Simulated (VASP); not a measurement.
# NiC (Pm-3m) in VASP: settings compared, part 2 of 2

VASP 6.6.1.

## Step 4: Single point, PBE+U

INCAR

```
SYSTEM = NiC
ALGO = Fast
EDIFF = 1E-6
ENCUT = 520
GGA = PE
ISIF = 2
ISMEAR = 0
LASPH = .True.
LCHARG = .False.
LDAU = .True.
LDAUJ = 0 0
LDAUL = 2 -1
LDAUPRINT = 1
LDAUTYPE = 2
LDAUU = 5 0
LMAXMIX = 4
LREAL = .False.
LWAVE = .False.
NBANDS = 14
NELM = 150
PREC = Accurate
SIGMA = 0.1037
```

KPOINTS

```
k-points
0
Gamma
  6 6 6
  0 0 0
```

POSCAR

```
NiC
1.0
    3.1994790000      0.0000000000      0.0000000000
    0.0000000000      3.1994790000      0.0000000000
    0.0000000000      0.0000000000      3.1994790000
Ni C
1 1
Direct
    0.0000000000      0.0000000000      0.0000000000
    0.5000000000      0.5000000000      0.5000000000
```

Potentials or basis: VASP PAW PBE potentials, release 64 (Ni, C).

On the command line:

```console
$ cat potpaw_PBE.64/Ni/POTCAR potpaw_PBE.64/C/POTCAR > POTCAR
$ mpirun -np 1 vasp_std > vasp.out
```

OUTCAR:

```text
SYSTEM = NiC
   EDIFF = 1E-6
   ENCUT = 520
   GGA = PE
   ISIF = 2
   ISMEAR = 0
   LASPH = .True.
   LREAL = .False.
   NELM = 150
   PREC = Accurate

 ion  position               nearest neighbor table
   1  0.000  0.000  0.000-
   2  0.500  0.500  0.500-

  LATTYP: Found a simple cubic cell.
 ALAT       =     3.1994790000

  Lattice vectors:

 A1 = (   3.1994790000,   0.0000000000,   0.0000000000)
 A2 = (   0.0000000000,   3.1994790000,   0.0000000000)
 A3 = (   0.0000000000,   0.0000000000,   3.1994790000)

Analysis of symmetry for initial positions (statically):
=====================================================================
 Subroutine PRICEL returns:
 Original cell was already a primitive cell.

 Routine SETGRP: Setting up the symmetry group for a
 simple cubic supercell.

 Subroutine GETGRP returns: Found 48 space group operations
 (whereof 48 operations were pure point group operations)
 out of a pool of 48 trial point group operations.

The static configuration has the point symmetry O_h .

Analysis of symmetry for dynamics (positions and initial velocities):
=====================================================================
 Subroutine PRICEL returns:
 Original cell was already a primitive cell.

 Routine SETGRP: Setting up the symmetry group for a
 simple cubic supercell.

 Subroutine GETGRP returns: Found 48 space group operations
 (whereof 48 operations were pure point group operations)
 out of a pool of 48 trial point group operations.

The dynamic configuration has the point symmetry O_h .

 Subroutine INISYM returns: Found 48 space group operations
 (whereof 48 operations are pure point group operations),
 and found     1 'primitive' translations

[... 163 lines left out ...]
  o =  0.9354  v =  0.0000  0.0000  0.0000  0.0000  0.0000  0.0000 -0.0000 -0.1331  0.0000  0.9911      0.0000  0.0000  0.0000  0.0000  0.0000  0.0000  0.0000  0.0000  0.0000  0.0000
  o =  0.9354  v =  0.0000 -0.0000 -0.1331  0.0000  0.9911  0.0000  0.0000  0.0000  0.0000  0.0000      0.0000  0.0000  0.0000  0.0000  0.0000  0.0000  0.0000  0.0000  0.0000  0.0000

 number of electron      13.9999968 magnetization

 Free energy of the ion-electron system (eV)
  ---------------------------------------------------
  ext. energy  EPLUGINS =         0.00000000
  ---------------------------------------------------
  free energy    TOTEN  =        -5.16132651 eV

  energy without entropy =       -5.14910401  energy(sigma->0) =       -5.15521526

 E-fermi :   1.8205     XC(G=0):  -9.9654

 val. band max:        1.7561799788   @ k =   0.3333   0.3333   0.0000
 cond. band min:       1.8604533920   @ k =   0.5000   0.3333   0.0000
 fundamental gap:      0.1042734132
 Fermi energy:         1.8205118802

 k-point     1 :       0.0000    0.0000    0.0000
  band No.  band energies     occupation
      1      -8.0759      2.00000
      2       0.0861      2.00000
      3       0.0861      2.00000
      4       1.4507      2.00000
      5       1.4507      2.00000
      6       1.4507      2.00000
      7       3.0174      0.00000
      8       3.0174      0.00000
      9       3.0174      0.00000
     10       4.6003      0.00000
     11      13.3461      0.00000
     12      13.3461      0.00000
     13      16.5201      0.00000
     14      16.5201      0.00000
[... 309 lines left out ...]
      1      -5.1788      2.00000
      2      -0.4417      2.00000
      3      -0.4417      2.00000
      4      -0.4417      2.00000
      5       1.0387      2.00000
      6       1.0387      2.00000
      7       3.3368      0.00000
      8       3.3368      0.00000
      9       3.3368      0.00000
     10       7.8237      0.00000
     11       7.8237      0.00000
     12       7.8237      0.00000
     13       9.6685      0.00000
     14      19.4117      0.00000

------------------------ aborting loop because EDIFF is reached ----------------------------------------

  FORCE on cell =-STRESS in cart. coord.  units (eV):
  Direction    XX          YY          ZZ          XY          YZ          ZX
  --------------------------------------------------------------------------------------
  -------------------------------------------------------------------------------------
  Total       -6.5827165     -6.5827165     -6.5827165      0.0000000     -0.0000000     -0.0000000
  in kB     -322.0163633   -322.0163633   -322.0163633      0.0000000     -0.0000000     -0.0000000
  external PRESSURE =    -322.0163633 kB  Pullay stress =       0.0000000 kB

 VOLUME and BASIS-vectors are now :
 -----------------------------------------------------------------------------
  energy-cutoff  :      520.00
  volume of cell :       32.75
      direct lattice vectors                 reciprocal lattice vectors
     3.199479000  0.000000000  0.000000000     0.312550887  0.000000000  0.000000000
     0.000000000  3.199479000  0.000000000     0.000000000  0.312550887  0.000000000
     0.000000000  0.000000000  3.199479000     0.000000000  0.000000000  0.312550887

 POSITION                                       TOTAL-FORCE (eV/Angst)
 -----------------------------------------------------------------------------------
      0.00000      0.00000      0.00000         0.000000      0.000000      0.000000
      1.59974      1.59974      1.59974         0.000000      0.000000      0.000000
 -----------------------------------------------------------------------------------
    total drift:                                0.000000      0.000000     -0.000000

  FREE ENERGIE OF THE ION-ELECTRON SYSTEM (eV)
  ---------------------------------------------------
  free  energy   TOTEN  =        -5.1613265146 eV

  energy  without entropy=       -5.1491040084  energy(sigma->0) =       -5.15521526
```

OSZICAR:

```text
N       E                     dE             d eps       ncg     rms          rms(c)
DAV:   1     0.600730131191E+02    0.60073E+02   -0.63089E+03   560   0.106E+03
DAV:   2    -0.145814348285E+01   -0.61531E+02   -0.56018E+02   626   0.196E+02
DAV:   3    -0.540835230539E+01   -0.39502E+01   -0.38186E+01   626   0.546E+01
DAV:   4    -0.546590296449E+01   -0.57551E-01   -0.57484E-01   644   0.680E+00
DAV:   5    -0.546693688526E+01   -0.10339E-02   -0.10339E-02   626   0.942E-01    0.679E+00
RMM:   6    -0.947345331240E+01   -0.40065E+01   -0.96581E+00   616   0.363E+01    0.177E+01
RMM:   7    -0.528135303895E+01    0.41921E+01   -0.38556E+00   583   0.228E+01    0.403E+00
RMM:   8    -0.512009827854E+01    0.16125E+00   -0.15007E-01   572   0.393E+00    0.103E+00
RMM:   9    -0.514799540096E+01   -0.27897E-01   -0.22740E-02   607   0.133E+00    0.713E-01
RMM:  10    -0.516242448113E+01   -0.14429E-01   -0.97486E-03   599   0.100E+00    0.545E-01
RMM:  11    -0.516135972454E+01    0.10648E-02   -0.11543E-03   613   0.426E-01    0.174E-01
RMM:  12    -0.516131481592E+01    0.44909E-04   -0.35928E-04   627   0.204E-01    0.495E-02
RMM:  13    -0.516132176891E+01   -0.69530E-05   -0.12291E-04   633   0.135E-01    0.405E-02
RMM:  14    -0.516132514792E+01   -0.33790E-05   -0.28519E-05   638   0.668E-02    0.437E-03
RMM:  15    -0.516132690482E+01   -0.17569E-05   -0.52870E-06   572   0.210E-02    0.103E-02
RMM:  16    -0.516132651458E+01    0.39025E-06   -0.24810E-06   432   0.187E-02
   1 F= -.51613265E+01 E0= -.51552153E+01  d E =-.122225E-01
```

Wall time 25 s (1 thread of AMD EPYC, shared host); peak memory 0.1 GiB.

Results:

```yaml
Free_energy: -5.1613 eV
Pressure: -32.2 GPa
Band_gap_on_the_k_mesh: none (metal or under the smearing width)
```

Eigenvalues of the final occupation matrices:
```
    site  spin  trace               eigenvalues
site 1 d     1   4.26  0.80 0.80 0.80 0.94 0.94
site 1 d     2   4.26  0.80 0.80 0.80 0.94 0.94
```

Caveat: the pressure on the cell as given is tens of GPa; U without spin polarisation on a metal has little footing; the U is typed as a test and isn't derived for this compound. Spin polarisation is off, so any magnetic state and its effect on volume and gap are missing.
